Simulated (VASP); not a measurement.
A convergence study with VASP on In (space group I4/mmm): a few settings are varied, all else stays as given below, so the limit is that of these other settings.

```
In
1.0
   -1.62987     1.62987     2.48243
    1.62987    -1.62987     2.48243
    1.62987     1.62987    -2.48243
In
1
Direct
  0.00000   0.00000   0.00000
```

Computed with PBE GGA, VASP's PBE PAW potentials (set 64) (plane waves; VASP). The last row used: 300 eV cut-off, 14×14×14 Γ-centred mesh, Fermi-Dirac smearing of 0.10 eV, potentials In_d.

```csv
setting,E (eV/atom),pressure (GPa),irreducible k-points
NBANDS = 7,-2.5497,1.29,244
NBANDS = 8,-2.5562,1.09,244
NBANDS = 9,-2.5562,1.10,244
NBANDS = 10,-2.5562,1.10,244
NBANDS = 11,-2.5562,1.10,244
NBANDS = 13,-2.5562,1.11,244
NBANDS = 17,-2.5562,1.10,244
NBANDS = 23,-2.5562,1.10,244
NBANDS = 39,-2.5562,1.10,244
```

VASP warned of too few bands at NBANDS = 7; NBANDS = 8.

Left out are rungs that failed or repeat a setting and relaxations that didn't move; long series are thinned to 24 rows.

The structure is a typed In crystal (space group no. 139). The cell was not relaxed at this level.
